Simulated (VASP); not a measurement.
Consider the following.

```
TiSe2
1.0
    1.77011    -3.06592     0.00000
    1.77011     3.06592     0.00000
    0.00000     0.00000     6.55909
Ti Se
1 2
Direct
  0.00000   0.00000   0.00000
  0.33333   0.66667   0.23619
  0.66667   0.33333   0.76381
```

These are PBE GGA, VASP's PBE PAW potentials (set 64) (plane waves; VASP 6.6.1) values and carry that method's errors. Settings: 480 eV cut-off, 10×10×4 Γ-centred mesh, first-order Methfessel-Paxton smearing of 0.10 eV, potentials Ti_sv Se.

Without a dispersion term in the relaxation, distances and binding between the weakly bound layers, chains or molecules are unreliable, and so is what depends on them.

Each relaxation starts from this cell; other phases were not tried.

Q: The cell is relaxed at 1 GPa. What happens?

A: The volume per atom goes from 23.73 to 22.17 Å³ (-6.6 %), and the cell becomes a = b = 3.527 Å, c = 6.172 Å, α = β = 90.00°, γ = 120.00°, space group P-3m1.

Q: The cell is relaxed at 5 GPa. What happens?

A: The volume per atom goes from 23.73 to 20.02 Å³ (-15.6 %), and the cell becomes a = b = 3.4627 Å, c = 5.7830 Å, α = β = 90.00°, γ = 120.00°, space group P-3m1.

Failed runs are left out, and for metals the shear rows, which the mesh's noise covers.

The compound is TiSe2 in the 1T layered structure.
